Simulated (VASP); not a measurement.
Method: PBE GGA, VASP's PBE PAW potentials (set 64) (plane waves; VASP).

VASP input:

**POSCAR**
```
Cu3Au
1
    3.5476798305     0.0000000000    -0.0000000000
    0.0000000000     3.5476798305     0.0000000000
    0.0000000000     0.0000000000     3.5476798305
Cu Au
3 1
Direct
  0.0000000000   0.5000000000   0.5000000000
  0.5000000000   0.0000000000   0.5000000000
  0.5000000000   0.5000000000   0.0000000000
  0.0000000000   0.0000000000   0.0000000000
```

### INCAR
```
SYSTEM = Cu3Au
PREC = Accurate; ENCUT = 500; LREAL = .FALSE.
LASPH = .TRUE.
EDIFF = 1E-6; NELM = 100; ALGO = Normal
LMAXMIX = 6
ISMEAR = 1; SIGMA = 0.1
GGA = PE
IBRION = 2; NSW = 40; ISIF = 3
EDIFFG = -0.02; PSTRESS = 450
LWAVE = .FALSE.; LCHARG = .FALSE.
```

File KPOINTS:
```
kpoints
0
G
 9 9 9
0 0 0
```

POTCAR, in this order: Cu Au (PBE.64 set). Program: vasp_std.

The run wrote:

### OUTCAR
```
 ion  position               nearest neighbor table
   1  0.000  0.500  0.500-   2 2.51   3 2.51   4 2.51   3 2.51   4 2.51   2 2.51   4 2.51   4 2.51
                             2 2.51   3 2.51   3 2.51   2 2.51
   2  0.500  0.000  0.500-   1 2.51   3 2.51   4 2.51   3 2.51   4 2.51   1 2.51   3 2.51   3 2.51
                             1 2.51   4 2.51   4 2.51   1 2.51
   3  0.500  0.500  0.000-   1 2.51   2 2.51   4 2.51   1 2.51   2 2.51   2 2.51   4 2.51   2 2.51
                             1 2.51   4 2.51   1 2.51   4 2.51
   4  0.000  0.000  0.000-   1 2.51   2 2.51   3 2.51   1 2.51   2 2.51   1 2.51   3 2.51   1 2.51
                             2 2.51   3 2.51   2 2.51   3 2.51
  LATTYP: Found a simple cubic cell.
 ALAT       =     3.5476798305
 Subroutine PRICEL returns:
 Original cell was already a primitive cell.
 Subroutine GETGRP returns: Found 48 space group operations
The static configuration has the point symmetry O_h .
The dynamic configuration has the point symmetry O_h .
 Subroutine INISYM returns: Found 48 space group operations
 Subroutine IBZKPT returns following result:
 Found     35 irreducible k-points:

 Following reciprocal coordinates:
            Coordinates               Weight
  0.000000  0.000000  0.000000      1.000000
  0.111111  0.000000  0.000000      6.000000
  0.222222  0.000000  0.000000      6.000000
...
```

File OSZICAR:
```
       N       E                     dE             d eps       ncg     rms          rms(c)
DAV:   1     0.351188678489E+03    0.35119E+03   -0.20226E+04  1956   0.277E+03
DAV:   2     0.148135330017E+02   -0.33638E+03   -0.32725E+03  1820   0.445E+02
DAV:   3    -0.154521178335E+02   -0.30266E+02   -0.29036E+02  2122   0.176E+02
DAV:   4    -0.162449212783E+02   -0.79280E+00   -0.78918E+00  2376   0.333E+01
DAV:   5    -0.162577763587E+02   -0.12855E-01   -0.12852E-01  2682   0.343E+00    0.198E+01
DAV:   6    -0.142938231436E+02    0.19640E+01   -0.21141E+01  1982   0.109E+02    0.721E+00
DAV:   7    -0.136083148360E+02    0.68551E+00   -0.58262E+00  2224   0.788E+01    0.711E+00
DAV:   8    -0.135333575306E+02    0.74957E-01   -0.41672E-01  2756   0.120E+01    0.394E+00
DAV:   9    -0.135183893658E+02    0.14968E-01   -0.24742E-01  2848   0.125E+01    0.176E+00
DAV:  10    -0.135018923052E+02    0.16497E-01   -0.90590E-02  2938   0.787E+00    0.193E-01
DAV:  11    -0.135023416284E+02   -0.44932E-03   -0.62843E-03  2452   0.894E-01    0.173E-01
DAV:  12    -0.135022267364E+02    0.11489E-03   -0.46392E-04  2824   0.331E-01    0.130E-02
DAV:  13    -0.135022248763E+02    0.18601E-05   -0.65447E-05  2276   0.791E-02    0.112E-02
DAV:  14    -0.135022242246E+02    0.65165E-06   -0.14826E-06  1268   0.162E-02
   1 F= -.96113701E+00 E0= -.96089639E+00  d E =-.961137E+00
```

**OUTCAR**
```
------------------------ aborting loop because EDIFF is reached ----------------------------------------
  FORCE on cell =-STRESS in cart. coord.  units (eV):
  Direction    XX          YY          ZZ          XY          YZ          ZX
  --------------------------------------------------------------------------------------
  Total       12.5291410     12.5291410     12.5291410      0.0000000      0.0000000     -0.0000000
  in kB      449.5713456    449.5713456    449.5713456      0.0000000      0.0000000     -0.0000000
  external PRESSURE =      -0.4286544 kB  Pullay stress =     450.0000000 kB
  volume of cell :       44.65
      direct lattice vectors                 reciprocal lattice vectors
     3.547679830  0.000000000  0.000000000     0.281874365  0.000000000  0.000000000
     0.000000000  3.547679830  0.000000000     0.000000000  0.281874365  0.000000000
     0.000000000  0.000000000  3.547679830     0.000000000  0.000000000  0.281874365
  FREE ENERGIE OF THE ION-ELECTRON SYSTEM (eV)
  ---------------------------------------------------
  free  energy   TOTEN  =       -13.5022242246 eV

  energy  without entropy=      -13.5015023759  energy(sigma->0) =      -13.50198361
  enthalpy is  TOTEN    =        -0.9611370096 eV   P V=       12.5410872151

 reached required accuracy - stopping structural energy minimisation
```
(Selected blocks of OUTCAR.)

OUTCAR:
```
 val. band max:       10.8048884112   @ k =   0.4444   0.4444   0.0000

 cond. band min:      10.8854833896   @ k =   0.3333   0.3333   0.2222


 Fermi energy:        10.8445461116

 k-point     1 :       0.0000    0.0000    0.0000
  band No.  band energies     occupation
      1      -0.3982      2.00000
      2       2.9881      2.00000
      3       2.9881      2.00000
      4       4.0396      2.00000
      5       4.0396      2.00000
      6       4.0396      2.00000
      7       5.1362      2.00000
      8       7.0018      2.00000
      9       7.0018      2.00000
     10       7.0018      2.00000
     11       8.1273      2.00000
     12       8.1273      2.00000
     13       8.8284      2.00000
     14       8.9737      2.00000
     15       8.9737      2.00000
     16       9.0253      2.00000
     17       9.0253      2.00000
     18       9.0253      2.00000
     19       9.3416      2.00000
     20       9.3416      2.00000
     21       9.3416      2.00000
     22      11.7810     -0.00000
     23      11.7810     -0.00000
     24      11.7810     -0.00000
     25      17.8827      0.00000
     26      19.8144      0.00000

 k-point     2 :       0.1111    0.0000    0.0000
  band No.  band energies     occupation
      1      -0.2286      2.00000
      2       3.0578      2.00000
      3       3.0829      2.00000
      4       4.0804      2.00000
      5       4.0903      2.00000
      6       4.0903      2.00000
      7       5.1830      2.00000
      8       6.9459      2.00000
      9       7.0404      2.00000
     10       7.0404      2.00000
     11       8.0633      2.00000
     12       8.1501      2.00000
     13       8.7345      2.00000
     14       8.7345      2.00000
     15       8.7743      2.00000
     16       8.8860      2.00000
     17       8.9219      2.00000
     18       9.0254      2.00000
     19       9.0910      2.00000
     20       9.0910      2.00000
     21       9.3406      2.00000
     22      10.9695     -0.07074
...
```

Unless said otherwise, spin-orbit coupling is left out, though it shifts the bands of the heavy elements here.

The compound is Cu3Au in the L1_2 structure. It was relaxed first under an external pressure of 45 GPa.
